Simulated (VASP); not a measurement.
# OsCl2 (1T OsCl2 monolayer) in VASP: further runs

The runs below take OsCl2 (1T OsCl2 monolayer) through single point, with PBE.

Program: VASP 6.6.1. These are calculated values, not measurements. Logs are shortened: lines on timing, memory, paths and dates and some standing lists are left out, and cuts for length are marked.

## Step 1: The cell of the first run

The cell holds a slab with vacuum, 3 atoms: a = 3.652 Å, b = 3.652 Å, c = 15.840 Å, α = 90.00°, β = 90.00°, γ = 120.00°.

## Step 2: Single point, PBE, collinear spin, ferromagnetic start

File INCAR:

```
SYSTEM = OsCl2
ALGO     = Normal         ! electronic algorithm
EDIFF    = 1E-6           ! SCF threshold, eV
ENCUT    = 520            ! plane-wave cutoff, eV
GGA      = PE             ! functional
ISIF     = 2              ! what is computed and relaxed
ISMEAR   = -1             ! smearing method
ISPIN    = 2              ! spin polarisation
LASPH    = .True.         ! aspherical terms in the spheres
LCHARG   = .True.         ! write CHGCAR
LELF     = .True.         ! ELF
LMAXMIX  = 4              ! l up to which the mixer works
LORBIT   = 11             ! projections on sites
LREAL    = .False.        ! projectors in reciprocal space
LVHAR    = .True.       
LWAVE    = .False.        ! write WAVECAR
MAGMOM   = 2 0 0          ! initial moments
NBANDS   = 22             ! bands
NELM     = 150            ! most SCF steps
PREC     = Accurate       ! precision mode
SIGMA    = 0.05           ! smearing width, eV
```

File KPOINTS:

```
k-points
0
Gamma
  8 8 1
  0 0 0
```

File POSCAR:

```
OsCl2
1.0
    3.6515644682      0.0000000000      0.0000000000
   -1.8257822341      3.1623475930      0.0000000000
    0.0000000000      0.0000000000     15.8400000000
Os Cl
1 2
Direct
    0.0000000000      0.0000000000      0.5000000000
    0.3333333333      0.6666666667      0.5735253881
    0.6666666667      0.3333333333      0.4264746119
```

Potentials or basis: VASP PAW PBE potentials, release 64 (Os, Cl).

The run is started by

```sh
$ cat potpaw_PBE.64/Os/POTCAR potpaw_PBE.64/Cl/POTCAR > POTCAR
$ mpirun -np 1 vasp_std > vasp.out
```

OUTCAR:

```text
SYSTEM = OsCl2
   EDIFF = 1E-6
   ENCUT = 520
   GGA = PE
   ISIF = 2
   ISMEAR = -1
   ISPIN = 2
   LASPH = .True.
   LORBIT = 11
   LREAL = .False.
   NELM = 150
   PREC = Accurate

 ion  position               nearest neighbor table
   1  0.000  0.000  0.500-   2 2.41   3 2.41   2 2.41   3 2.41   3 2.41   2 2.41
   2  0.333  0.667  0.574-   1 2.41   1 2.41   1 2.41
   3  0.667  0.333  0.426-   1 2.41   1 2.41   1 2.41

  LATTYP: Found a hexagonal cell.
 ALAT       =     3.6515644682
 C/A-ratio  =     4.3378667248

  Lattice vectors:

 A1 = (   3.6515644682,   0.0000000000,   0.0000000000)
 A2 = (  -1.8257822341,   3.1623475930,   0.0000000000)
 A3 = (   0.0000000000,   0.0000000000,  15.8400000000)

Analysis of symmetry for initial positions (statically):
=====================================================================
 Subroutine PRICEL returns:
 Original cell was already a primitive cell.

 Routine SETGRP: Setting up the symmetry group for a
 hexagonal supercell.

 Subroutine GETGRP returns: Found 12 space group operations
 (whereof 12 operations were pure point group operations)
 out of a pool of 24 trial point group operations.

The static configuration has the point symmetry D_3d.

Analysis of symmetry for dynamics (positions and initial velocities):
=====================================================================
 Subroutine PRICEL returns:
 Original cell was already a primitive cell.

 Routine SETGRP: Setting up the symmetry group for a
 hexagonal supercell.

 Subroutine GETGRP returns: Found 12 space group operations
 (whereof 12 operations were pure point group operations)
 out of a pool of 24 trial point group operations.

The dynamic configuration has the point symmetry D_3d.

Analysis of structural, dynamic, and magnetic symmetry:
=====================================================================
 Subroutine PRICEL returns:
 Original cell was already a primitive cell.

 Routine SETGRP: Setting up the symmetry group for a
 hexagonal supercell.

 Subroutine GETGRP returns: Found 12 space group operations
 (whereof 12 operations were pure point group operations)
 out of a pool of 24 trial point group operations.

The overall configuration has the point symmetry D_3d.

 Subroutine INISYM returns: Found 12 space group operations
 (whereof 12 operations are pure point group operations),
 and found     1 'primitive' translations

----------------------------------------------------------------------------------------

                                     Primitive cell

  volume of cell :     182.9127

  direct lattice vectors                    reciprocal lattice vectors
     3.651564468  0.000000000  0.000000000     0.273855223  0.158110386  0.000000000
    -1.825782234  3.162347593  0.000000000     0.000000000  0.316220773  0.000000000
     0.000000000  0.000000000 15.840000000     0.000000000  0.000000000  0.063131313

  length of vectors
     3.651564468  3.651564468 15.840000000     0.316220773  0.316220773  0.063131313

  position of ions in fractional coordinates (direct lattice)
     0.000000000  0.000000000  0.500000000
     0.333333333  0.666666667  0.573525388
     0.666666667  0.333333333  0.426474612

  ion indices of the primitive-cell ions
   primitive index   ion index
                 1           1
                 2           2
                 3           3

----------------------------------------------------------------------------------------

 KPOINTS: k-points

Automatic generation of k-mesh.
 Grid dimensions read from file:
 generate k-points for:    8    8    1

 Generating k-lattice:

  Cartesian coordinates                     Fractional coordinates (reciprocal lattice)
     0.034231903  0.019763798  0.000000000     0.125000000  0.000000000  0.000000000
     0.000000000  0.039527597  0.000000000     0.000000000  0.125000000  0.000000000
     0.000000000  0.000000000  0.063131313     0.000000000  0.000000000  1.000000000

  Length of vectors
     0.039527597  0.039527597  0.063131313

  Shift w.r.t. Gamma in fractional coordinates (k-lattice)
     0.000000000  0.000000000  0.000000000

 Subroutine IBZKPT returns following result:
 ===========================================

 Found     10 irreducible k-points:

 Following reciprocal coordinates:
            Coordinates               Weight
  0.000000  0.000000  0.000000      1.000000
  0.125000  0.000000  0.000000      6.000000
  0.250000  0.000000  0.000000      6.000000
  0.375000  0.000000  0.000000      6.000000
  0.500000  0.000000  0.000000      3.000000
  0.125000  0.125000  0.000000      6.000000
  0.250000  0.125000  0.000000     12.000000
  0.375000  0.125000  0.000000     12.000000
  0.250000  0.250000  0.000000      6.000000
  0.375000  0.250000  0.000000      6.000000
   k-points           NKPTS =     10   k-points in BZ     NKDIM =     10   number of bands    NBANDS=     22
   number of dos      NEDOS =    301   number of ions     NIONS =      3
   total plane-waves  NPLWV =  94080
   dimension x,y,z NGX =    28 NGY =   28 NGZ =  120
   dimension x,y,z NGXF=    56 NGYF=   56 NGZF=  240
   ions per type =               1   2
   NGX,Y,Z   is equivalent  to a cutoff of  12.75, 12.75, 12.59 a.u.
   NGXF,Y,Z  is equivalent  to a cutoff of  25.50, 25.50, 25.19 a.u.
 SYSTEM =  OsCl2
   PREC   = accura    normal or accurate (medium, high low for compatibility)
   ISTART =      0    job   : 0-new  1-cont  2-samecut
   ICHARG =      2    charge: 1-file 2-atom 10-const
   ISPIN  =      2    spin polarized calculation?
   LNONCOLLINEAR =      F non collinear calculations
   LSORBIT =      F    spin-orbit coupling
   LASPH  =      T    aspherical Exc in radial PAW
   ENCUT  =  520.0 eV  38.22 Ry    6.18 a.u.   6.79  6.79 29.45*2*pi/ulx,y,z
   NELM   =    150;   NELMIN=  2; NELMDL= -5     # of ELM steps
   EDIFF  = 0.1E-05   stopping-criterion for ELM
   LREAL  =      F    real-space projection
   EDIFFG = 0.1E-04   stopping-criterion for IOM
   NSW    =      0    number of steps for IOM
   IBRION =     -1    ionic relax: 0-MD 1-quasi-New 2-CG
   NFREE  =      0    steps in history (QN), initial steepest desc. (CG)
   ISIF   =      2    stress and relaxation
   ISYM   =      2    0-nonsym 1-usesym 2-fastsym
   POTIM  = 0.5000    time-step for ionic-motion
   TEBEG  =    0.0;   TEEND  =   0.0 temperature during run
   PSTRESS=    0.0 pullay stress
   NELECT =      22.0000    total number of electrons
   NUPDOWN=      -1.0000    fix difference up-down
   EMIN   =  10.00;   EMAX   =-10.00  energy-range for DOS
   EFERMI =   0.00;   METHOD = LEGACY
   ISMEAR =    -1;   SIGMA  =   0.05  broadening in eV -4-tet -1-fermi 0-gaus
   EFERMI_NEDOS =   21; number of points for ismear=-14 and -15
   IALGO  =     38    algorithm
   IMIX   =      4    mixing-type and parameters
     AMIX     =   0.40;   BMIX     =  1.00
     AMIX_MAG =   1.60;   BMIX_MAG =  1.00
  volume/ion in A,a.u.               =      60.97       411.45
  Fermi-wavevector in a.u.,A,eV,Ry     =   0.808105  1.527097  8.885063  0.653034
  Thomas-Fermi vector in A             =   1.916849
   LORBIT       =     11    0 simple, 1 ext, 2 COOP (PROOUT), +10 PAW based schemes
   GGA     = PE    functional components
   LHFCALC =     F    Hartree Fock is set to
   AEXX    =    0.0000 exact exchange contribution
   IVDW    =     0    specifies the selected vdW correction
   LEPSILON=     F    determine dielectric tensor
   LRPA    =     F    only Hartree local field effects (RPA)
 spin polarized calculation
  energy-cutoff  :      520.00
  volume of cell :      182.91
 maximum number of plane-waves:      4942
 NGX is ok and might be reduce to    28
   NGX = 13   NGY = 13   NGZ = 59

 number of electron      22.0000003 magnetization      -0.0000180

 number of electron      22.0000003 magnetization       0.0000256

 Free energy of the ion-electron system (eV)
  ---------------------------------------------------
  ext. energy  EPLUGINS =         0.00000000
  ---------------------------------------------------
  free energy    TOTEN  =       -14.35891928 eV

  energy without entropy =      -14.35891868  energy(sigma->0) =      -14.35891898

 E-fermi :  -0.7061     XC(G=0):  -3.8499

 val. band max:       -1.3936062516   @ k =   0.1250   0.1250   0.0000
 cond. band min:      -0.0456884947   @ k =   0.2500   0.0000   0.0000
 fundamental gap:      1.3479177569
 Fermi energy:        -0.7061319756

 spin component 1

 k-point     1 :       0.0000    0.0000    0.0000
  band No.  band energies     occupation
      1     -19.5634      1.00000
      2     -18.1782      1.00000
      3      -8.4649      1.00000
      4      -8.3438      1.00000
      5      -8.3438      1.00000
      6      -5.5538      1.00000
[... 14 lines left out ...]
     21       6.4894      0.00000
     22       7.9450      0.00000

 k-point     2 :       0.1250    0.0000    0.0000
  band No.  band energies     occupation
      1     -19.4431      1.00000
      2     -18.2138      1.00000
      3      -8.4058      1.00000
      4      -8.3620      1.00000
      5      -8.2440      1.00000
      6      -6.2032      1.00000
[... 14 lines left out ...]
     21       6.9944      0.00000
     22       8.1017      0.00000
[... 158 lines left out ...]
      6      -6.9495      1.00000
[... 14 lines left out ...]
     21       7.5142      0.00000
     22       7.9052      0.00000

 k-point    10 :       0.3750    0.2500    0.0000
  band No.  band energies     occupation
      1     -18.4941      1.00000
      2     -18.4839      1.00000
      3      -8.9756      1.00000
      4      -8.2416      1.00000
      5      -8.0289      1.00000
      6      -6.8890      1.00000
[... 14 lines left out ...]
     21       7.4854      0.00000
     22       7.8685      0.00000
 Fermi energy:        -0.7061319756

 spin component 2

 k-point     1 :       0.0000    0.0000    0.0000
  band No.  band energies     occupation
      1     -19.5634      1.00000
      2     -18.1782      1.00000
      3      -8.4649      1.00000
      4      -8.3438      1.00000
      5      -8.3438      1.00000
      6      -5.5538      1.00000
[... 14 lines left out ...]
     21       6.4894      0.00000
     22       7.9506      0.00000

 k-point     2 :       0.1250    0.0000    0.0000
  band No.  band energies     occupation
      1     -19.4431      1.00000
      2     -18.2138      1.00000
      3      -8.4058      1.00000
      4      -8.3620      1.00000
      5      -8.2440      1.00000
      6      -6.2032      1.00000
[... 14 lines left out ...]
     21       6.9944      0.00000
     22       8.1068      0.00000
[... 173 lines left out ...]
     21       7.5147      0.00000
     22       7.9073      0.00000

 k-point    10 :       0.3750    0.2500    0.0000
  band No.  band energies     occupation
      1     -18.4941      1.00000
      2     -18.4839      1.00000
      3      -8.9756      1.00000
      4      -8.2416      1.00000
      5      -8.0289      1.00000
      6      -6.8890      1.00000
[... 14 lines left out ...]
     21       7.4901      0.00000
     22       7.8731      0.00000

------------------------ aborting loop because EDIFF is reached ----------------------------------------

  FORCE on cell =-STRESS in cart. coord.  units (eV):
  Direction    XX          YY          ZZ          XY          YZ          ZX
  --------------------------------------------------------------------------------------
  -------------------------------------------------------------------------------------
  Total        0.2087153      0.2087153      0.1008528     -0.0000000     -0.0000000     -0.0000000
  in kB        1.8281888      1.8281888      0.8833951     -0.0000000     -0.0000000     -0.0000000
  external PRESSURE =       1.5132575 kB  Pullay stress =       0.0000000 kB

 VOLUME and BASIS-vectors are now :
 -----------------------------------------------------------------------------
  energy-cutoff  :      520.00
  volume of cell :      182.91
      direct lattice vectors                 reciprocal lattice vectors
     3.651564468  0.000000000  0.000000000     0.273855223  0.158110386  0.000000000
    -1.825782234  3.162347593  0.000000000     0.000000000  0.316220773  0.000000000
     0.000000000  0.000000000 15.840000000     0.000000000  0.000000000  0.063131313

 POSITION                                       TOTAL-FORCE (eV/Angst)
 -----------------------------------------------------------------------------------
      0.00000      0.00000      7.92000         0.000000      0.000000      0.000000
     -0.00000      2.10823      9.08464        -0.000000      0.000000      0.058921
      1.82578      1.05412      6.75536         0.000000      0.000000     -0.058921
 -----------------------------------------------------------------------------------
    total drift:                               -0.000000      0.000000      0.000000

  FREE ENERGIE OF THE ION-ELECTRON SYSTEM (eV)
  ---------------------------------------------------
  free  energy   TOTEN  =       -14.3589192788 eV

  energy  without entropy=      -14.3589186824  energy(sigma->0) =      -14.35891898

 total charge

# of ion       s       p       d       tot
------------------------------------------
    1        0.479   0.466   6.199   7.144
    2        1.594   3.465   0.000   5.059
    3        1.594   3.465   0.000   5.059
--------------------------------------------------
tot          3.666   7.397   6.199  17.263

 magnetization (x)

# of ion       s       p       d       tot
------------------------------------------
    1        0.000   0.000  -0.000  -0.000
    2       -0.000  -0.000   0.000  -0.000
    3       -0.000  -0.000   0.000  -0.000
--------------------------------------------------
tot         -0.000  -0.000  -0.000  -0.000
```

Wall time 82 s (1 thread of Intel Xeon Platinum 8559C (Emerald Rapids), shared host); peak memory 0.39 GiB.

Results:

- Free energy: -14.3589 eV
- Largest force: 0.059 eV/Å
- Band gap on the k mesh: 1.35 eV, indirect (least direct gap 1.36 eV)
- Net moment: 0.00 μB per cell
- Valence electrons inside the program's atomic spheres: Os 7.14; Cl 5.06

Forces on the atoms (eV/Å):
```
Os   0.000  0.000  0.000
Cl   0.000  0.000  0.059
Cl   0.000  0.000 -0.059
```

Levels at points of the mesh, in eV from the valence-band top:
Spin up:
```csv
k point,band 8,band 9,band 10,band 11,band 12,band 13,band 14,band 15
"(0.00, 0.00, 0.00)",-4.15,-1.48,-1.48,-0.25,2.24,2.24,3.11,4.12
"(0.50, 0.00, 0.00)",-4.60,-1.33,-0.60,-0.54,2.15,2.21,4.77,5.24
```
Spin down:
```csv
k point,band 7,band 8,band 9,band 10,band 11,band 12,band 13,band 14,band 15,band 16
"(0.00, 0.00, 0.00)",-4.16,-4.15,-1.48,-1.48,-0.25,2.24,2.24,3.11,4.12,4.53
"(0.50, 0.00, 0.00)",-5.36,-4.60,-1.33,-0.60,-0.54,2.15,2.21,4.77,5.24,6.88
```

Caveat: spin-orbit coupling is left out, which moves the levels of the heavy elements.

## Step 3: Single point, PBE, collinear spin, ferromagnetic start

File INCAR:

```
PREC     = Accurate       # precision mode
ENCUT    = 520            # plane-wave cutoff, eV
EDIFF    = 1E-6           # SCF threshold, eV
ISMEAR   = -1             # smearing method
SIGMA    = 0.05           # smearing width, eV
LREAL    = False          # projectors in reciprocal space
LASPH    = True           # aspherical terms in the spheres
NELM     = 150            # most SCF steps
ALGO     = Normal         # electronic algorithm
ISIF     = 2              # what is computed and relaxed
LWAVE    = False          # write WAVECAR
LCHARG   = False          # write CHGCAR
ISPIN    = 2              # spin polarisation
MAGMOM   = 2 0 0          # initial moments
LORBIT   = 11             # projections on sites
LMAXMIX  = 4              # l up to which the mixer works
GGA      = PE             # functional
NBANDS   = 22             # bands
```

File KPOINTS:

```
Automatic mesh
0
Gamma
  8 8 1
```

POSCAR is that of step 2.

Potentials or basis: VASP PAW PBE potentials, release 64 (Os, Cl).

The run is started by

```sh
$ cat potpaw_PBE.64/Os/POTCAR potpaw_PBE.64/Cl/POTCAR > POTCAR
$ mpirun -np 1 vasp_std > vasp.out
```

Run time: 73 s. Hardware: 1 thread of Intel Xeon Platinum 8559C (Emerald Rapids), shared host; peak memory 0.38 GiB.

Results (log left out):

* Free energy: -14.3589 eV
* Largest force: 0.059 eV/Å
* Band gap on the k mesh: 1.35 eV, indirect (least direct gap 1.36 eV)
* Net moment: 0.00 μB per cell
* Valence electrons inside the program's atomic spheres: Os 7.14; Cl 5.06

Forces in eV/Å, atoms in the order of the input:
```
Os   0.000  0.000  0.000
Cl   0.000  0.000  0.059
Cl   0.000  0.000 -0.059
```

Levels at points of the mesh, in eV from the valence-band top:
Spin up:
```tsv
k point	band 8	band 9	band 10	band 11	band 12	band 13	band 14	band 15
(0.00, 0.00, 0.00)	-4.15	-1.48	-1.48	-0.25	2.24	2.24	3.11	4.12
(0.50, 0.00, 0.00)	-4.60	-1.33	-0.60	-0.54	2.15	2.21	4.77	5.24
```
Spin down:
```csv
k point,band 8,band 9,band 10,band 11,band 12,band 13,band 14,band 15
"(0.00, 0.00, 0.00)",-4.15,-1.48,-1.48,-0.25,2.24,2.24,3.11,4.12
"(0.50, 0.00, 0.00)",-4.60,-1.33,-0.60,-0.54,2.15,2.21,4.77,5.24
```

Caveat: spin-orbit coupling is left out, which moves the levels of the heavy elements.
